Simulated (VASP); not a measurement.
Computed with PBE GGA, VASP's PBE PAW potentials (set 64) (plane waves; VASP 6.6.1).

VASP input:

POSCAR:
```
AlB2
1
    1.5326419464    -2.6546132483     0.0000000000
    1.5326419464     2.6546132483     0.0000000000
    0.0000000000     0.0000000000     3.3567868722
Al B
1 2
Direct
  0.0000000000   1.0000000000   0.0000000000
  0.3333330000   0.6666670000   0.5000000000
  0.6666670000   0.3333330000   0.5000000000
```

### INCAR
```
PREC  =  Accurate
LREAL  =  .FALSE.
NSW  =  30
ENCUT  =  520
SYSTEM  =  AlB2
LASPH  =  .TRUE.   # aspherical one-centre terms
IBRION  =  2   # conjugate gradients
ALGO  =  Normal
EDIFFG  =  -0.01
SIGMA  =  0.1   # width (eV)
ISIF  =  4   # ions and shape, fixed volume
ISMEAR  =  1   # Methfessel-Paxton
LCHARG  =  .FALSE.
EDIFF  =  1E-7
NELM  =  100   # most electronic steps
GGA  =  PE   # PBE
LWAVE  =  .FALSE.
```

KPOINTS:
```
Automatic mesh
0
Gamma
12 12 9
0 0 0
```

POTCAR, in this order: Al B (PBE.64 set). Program: vasp_std.

The resulting files:

**OSZICAR**
```
       N       E                     dE             d eps       ncg     rms          rms(c)
DAV:   1     0.692327156631E+01    0.69233E+01   -0.38478E+03  1576   0.862E+02
DAV:   2    -0.183029158899E+02   -0.25226E+02   -0.24192E+02  2144   0.121E+02
DAV:   3    -0.186689280278E+02   -0.36601E+00   -0.36542E+00  2040   0.174E+01
DAV:   4    -0.186701373184E+02   -0.12093E-02   -0.12093E-02  2408   0.850E-01
DAV:   5    -0.186701379965E+02   -0.67812E-06   -0.67931E-06  2072   0.144E-02    0.516E+00
DAV:   6    -0.174100181493E+02    0.12601E+01   -0.28537E+00  1752   0.962E+00    0.241E+00
DAV:   7    -0.172376808186E+02    0.17234E+00   -0.97105E-01  2112   0.562E+00    0.846E-01
DAV:   8    -0.172366519604E+02    0.10289E-02   -0.42766E-02  1696   0.170E+00    0.271E-01
DAV:   9    -0.172347049119E+02    0.19470E-02   -0.10971E-02  1784   0.606E-01    0.588E-02
DAV:  10    -0.172347164295E+02   -0.11518E-04   -0.15278E-04  2192   0.126E-01    0.363E-02
DAV:  11    -0.172347156675E+02    0.76197E-06   -0.14776E-05  1896   0.274E-02    0.323E-03
DAV:  12    -0.172347154649E+02    0.20260E-06   -0.31996E-07  2080   0.555E-03    0.880E-04
DAV:  13    -0.172347154444E+02    0.20505E-07   -0.27184E-07  1736   0.311E-03
   1 F= -.17234715E+02 E0= -.17234644E+02  d E =-.172347E+02
       N       E                     dE             d eps       ncg     rms          rms(c)
DAV:   1    -0.172393985307E+02   -0.46831E-02   -0.82924E-02  2216   0.251E+00    0.194E-01
DAV:   2    -0.172377180664E+02    0.16805E-02   -0.44808E-03  1968   0.453E-01    0.980E-02
DAV:   3    -0.172374433095E+02    0.27476E-03   -0.14432E-03  2000   0.228E-01    0.321E-02
DAV:   4    -0.172374347726E+02    0.85370E-05   -0.49350E-05  1808   0.579E-02    0.981E-03
DAV:   5    -0.172374344136E+02    0.35899E-06   -0.46656E-06  2000   0.140E-02    0.296E-03
DAV:   6    -0.172374342915E+02    0.12211E-06   -0.42675E-07  1832   0.466E-03    0.657E-04
DAV:   7    -0.172374342841E+02    0.73184E-08   -0.10727E-08  1032   0.920E-04
   2 F= -.17237434E+02 E0= -.17237289E+02  d E =-.271884E-02
       N       E                     dE             d eps       ncg     rms          rms(c)
DAV:   1    -0.172376073354E+02   -0.17304E-03   -0.21616E-03  2216   0.407E-01    0.303E-02
DAV:   2    -0.172375621033E+02    0.45232E-04   -0.12017E-04  1960   0.737E-02    0.149E-02
DAV:   3    -0.172375544624E+02    0.76408E-05   -0.38589E-05  2000   0.373E-02    0.478E-03
DAV:   4    -0.172375539964E+02    0.46605E-06   -0.12376E-06  1832   0.931E-03    0.153E-03
DAV:   5    -0.172375539451E+02    0.51311E-07   -0.11969E-07  1320   0.225E-03
   3 F= -.17237554E+02 E0= -.17237434E+02  d E =-.283850E-02
```

**OUTCAR**
```
------------------------ aborting loop because EDIFF is reached ----------------------------------------
  FORCE on cell =-STRESS in cart. coord.  units (eV):
  Direction    XX          YY          ZZ          XY          YZ          ZX
  --------------------------------------------------------------------------------------
  Total       -1.5178469     -1.5178463     -1.5174435      0.0000000     -0.0000000     -0.0000000
  in kB      -89.0313196    -89.0312895    -89.0076608      0.0000000     -0.0000000     -0.0000000
  external PRESSURE =     -89.0234233 kB  Pullay stress =       0.0000000 kB
  volume of cell :       27.31
      direct lattice vectors                 reciprocal lattice vectors
     1.527336115 -2.645423304 -0.000000000     0.327367365 -0.189005668  0.000000000
     1.527336115  2.645423304 -0.000000000     0.327367365  0.189005668  0.000000000
    -0.000000000 -0.000000000  3.380149716     0.000000000 -0.000000000  0.295844884
 POSITION                                       TOTAL-FORCE (eV/Angst)
 -----------------------------------------------------------------------------------
     -0.00000     -0.00000      0.00000        -0.000000      0.000000      0.000000
      1.52734      0.88181      1.69007         0.000000     -0.000000     -0.000000
      1.52734     -0.88181      1.69007        -0.000000      0.000000      0.000000
 -----------------------------------------------------------------------------------
    total drift:                                0.000000     -0.000000      0.000000
  FREE ENERGIE OF THE ION-ELECTRON SYSTEM (eV)
  ---------------------------------------------------
  free  energy   TOTEN  =       -17.2375539451 eV

  energy  without entropy=      -17.2371952620  energy(sigma->0) =      -17.23743438

 reached required accuracy - stopping structural energy minimisation
```
(Selected blocks of OUTCAR.)

**CONTCAR**
```
AlB2
   1.00000000000000
     1.5273361151802995   -2.6454233043535007   -0.0000000000000000
     1.5273361151802995    2.6454233043535007   -0.0000000000000000
    -0.0000000000000000   -0.0000000000000000    3.3801497161039795
  Al              B
     1     2
Direct
     0.0000000000000000    0.0000000000000000    0.0000000000000000
     0.3333330000000032    0.6666669999999968    0.5000000000000000
     0.6666669999999968    0.3333330000000032    0.5000000000000000
```

The compound is AlB2 in the AlB2 type structure. This cell is one point of a volume scan, at 1.06 of the reference volume. Symmetry was kept, so distortions that lower it aren't found. The electron count is odd and the run is not spin-polarised, which forces a metal.
